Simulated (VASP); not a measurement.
These are PBE GGA with D3 dispersion (Becke-Johnson damping), VASP's PBE PAW potentials (set 64) (plane waves; VASP) values and carry that method's errors.

Input for VASP

KPOINTS:
```
k-points along high-symmetry lines
10
Line-mode
Reciprocal
  0.000000   0.000000   0.000000 ! GAMMA
 -0.000000   0.500000   0.000000 ! M

 -0.000000   0.500000   0.000000 ! M
 -0.333333   0.666667   0.000000 ! K

 -0.333333   0.666667   0.000000 ! K
  0.000000   0.000000   0.000000 ! GAMMA

  0.000000   0.000000   0.000000 ! GAMMA
  0.000000   0.000000   0.500000 ! A

  0.000000   0.000000   0.500000 ! A
 -0.000000   0.500000   0.500000 ! L

 -0.000000   0.500000   0.500000 ! L
 -0.333333   0.666667   0.500000 ! H

 -0.333333   0.666667   0.500000 ! H
  0.000000   0.000000   0.500000 ! A

 -0.000000   0.500000   0.500000 ! L
 -0.000000   0.500000   0.000000 ! M

 -0.333333   0.666667   0.500000 ! H
 -0.333333   0.666667   0.000000 ! K
```

INCAR:
```
# general
SYSTEM  = La
PREC    = Accurate
ENCUT   = 520   # plane-wave cut-off (eV)
LREAL   = .False.
LASPH   = .True.   # aspherical one-centre terms
ICHARG  = 11

# electronic loop
EDIFF   = 1E-7
NELM    = 100
ALGO    = Normal   # blocked Davidson
LMAXMIX = 6

# smearing
ISMEAR  = 0   # Gaussian
SIGMA   = 0.05   # width (eV)

# functional
GGA     = PE   # PBE
IVDW    = 12

# output
LWAVE   = .False.
LCHARG  = .False.
LORBIT  = 11   # lm-projected
```

**POSCAR**
```
La
1
    1.8372161825    -3.1821519828    -0.0000000000
    1.8372161825     3.1821519828    -0.0000000000
   -0.0000000000    -0.0000000000    11.7431170750
La
4
Direct
  0.0000000000   0.0000000000   0.5000000000
  0.0000000000   0.0000000000   0.0000000000
  0.3333330000   0.6666670000   0.2500000000
  0.6666670000   0.3333330000   0.7500000000
```

POTCAR, in this order: La (PBE.64 set). Program: vasp_std. Read from the step before: CHGCAR.

Output

**OUTCAR**
```
 ion  position               nearest neighbor table
   1  0.000  0.000  0.500-   3 3.62   4 3.62   4 3.62   3 3.62   4 3.62   3 3.62
   2  0.000  0.000  0.000-   3 3.62   4 3.62   4 3.62   3 3.62   4 3.62   3 3.62
   3  0.333  0.667  0.250-   1 3.62   2 3.62   1 3.62   2 3.62   1 3.62   2 3.62
   4  0.667  0.333  0.750-   1 3.62   2 3.62   1 3.62   2 3.62   1 3.62   2 3.62
  LATTYP: Found a hexagonal cell.
 ALAT       =     3.6744325471
 C/A-ratio  =     3.1958994823
 Subroutine PRICEL returns:
 Original cell was already a primitive cell.
 Subroutine GETGRP returns: Found 24 space group operations
The static configuration has the point symmetry D_3d.
 The point group associated with its full space group is D_6h.
The dynamic configuration has the point symmetry D_3d.
 Subroutine INISYM returns: Found 24 space group operations
   k-points           NKPTS =     90   k-points in BZ     NKDIM =     90   number of bands    NBANDS=     26
   number of dos      NEDOS =    301   number of ions     NIONS =      4
   total plane-waves  NPLWV =  70560
   dimension x,y,z NGX =    28 NGY =   28 NGZ =   90
   dimension x,y,z NGXF=    56 NGYF=   56 NGZF=  180
   ions per type =               4
   PREC   = accura    normal or accurate (medium, high low for compatibility)
   ISTART =      0    job   : 0-new  1-cont  2-samecut
   ICHARG =     11    charge: 1-file 2-atom 10-const
   ISPIN  =      1    spin polarized calculation?
...
```

File OSZICAR:
```
       N       E                     dE             d eps       ncg     rms          rms(c)
DAV:   1     0.572311486862E+03    0.57231E+03   -0.15109E+04  4712   0.237E+03
DAV:   2     0.121017445867E+03   -0.45129E+03   -0.44567E+03  7152   0.454E+02
DAV:   3    -0.201324170290E+01   -0.12303E+03   -0.12188E+03  8594   0.282E+02
DAV:   4    -0.177571865543E+02   -0.15744E+02   -0.15478E+02  8640   0.102E+02
DAV:   5    -0.197581222942E+02   -0.20009E+01   -0.19286E+01  9200   0.332E+01
DAV:   6    -0.200355488007E+02   -0.27743E+00   -0.26514E+00  9064   0.113E+01
DAV:   7    -0.200740183539E+02   -0.38470E-01   -0.37785E-01  9064   0.361E+00
DAV:   8    -0.200799019796E+02   -0.58836E-02   -0.58388E-02  9112   0.125E+00
DAV:   9    -0.200809081925E+02   -0.10062E-02   -0.99866E-03  9024   0.400E-01
DAV:  10    -0.200810981468E+02   -0.18995E-03   -0.18912E-03  9160   0.150E-01
DAV:  11    -0.200811354535E+02   -0.37307E-04   -0.37190E-04  7552   0.522E-02
DAV:  12    -0.200811429399E+02   -0.74863E-05   -0.74693E-05  7040   0.225E-02
DAV:  13    -0.200811444587E+02   -0.15188E-05   -0.15137E-05  6504   0.900E-03
DAV:  14    -0.200811447645E+02   -0.30584E-06   -0.30529E-06  4952   0.467E-03
DAV:  15    -0.200811448286E+02   -0.64089E-07   -0.63863E-07  4752   0.307E-03
   1 F= -.21858836E+02 E0= -.21856294E+02  d E =-.508277E-02
```

File OUTCAR:
```
 val. band max:        8.8064498977   @ k =  -0.2222   0.6111   0.0000

 cond. band min:       8.8312687398   @ k =  -0.3333   0.6667   0.3333



 k-point     1 :       0.0000    0.0000    0.0000
  band No.  band energies     occupation
      1     -24.1348      2.00000
      2     -23.9977      2.00000
      3     -23.9897      2.00000
      4     -23.8460      2.00000
      5      -8.7177      2.00000
      6      -7.8884      2.00000
      7      -7.8840      2.00000
      8      -7.2162      2.00000
      9      -7.2162      2.00000
     10      -7.1017      2.00000
     11      -7.1017      2.00000
     12      -7.0901      2.00000
     13      -7.0901      2.00000
     14      -6.9715      2.00000
     15      -6.9715      2.00000
     16      -6.9238      2.00000
     17       5.5482      2.00000
     18       6.8029      2.00000
     19       6.8969      2.00000
     20       6.8989      2.00000
     21       9.2317      0.00000
     22       9.3853      0.00000
     23       9.9210      0.00000
     24       9.9289      0.00000
     25      10.0120      0.00000
     26      10.0895      0.00000

 k-point     2 :       0.0000    0.0556    0.0000
  band No.  band energies     occupation
      1     -24.1282      2.00000
      2     -23.9928      2.00000
      3     -23.9848      2.00000
      4     -23.8430      2.00000
      5      -8.7019      2.00000
      6      -7.8937      2.00000
      7      -7.8895      2.00000
      8      -7.2581      2.00000
      9      -7.2297      2.00000
     10      -7.1308      2.00000
     11      -7.1200      2.00000
     12      -7.1110      2.00000
     13      -7.0993      2.00000
     14      -7.0146      2.00000
     15      -6.9762      2.00000
     16      -6.9310      2.00000
     17       5.6402      2.00000
     18       6.8882      2.00000
     19       6.9844      2.00000
     20       6.9850      2.00000
     21       9.0878      0.00000
     22       9.3015      0.00000
     23       9.6275      0.00000
...
```

The density is held fixed in this step, so its total energy and stress have no physical meaning. La is a metal: the number of filled bands changes along the path, so "val. band max" and "cond. band min" are only the sampled levels next to the Fermi level, not the edges of a gap.

The compound is La in the dhcp structure. It was relaxed first, which changed the volume by -8 %.
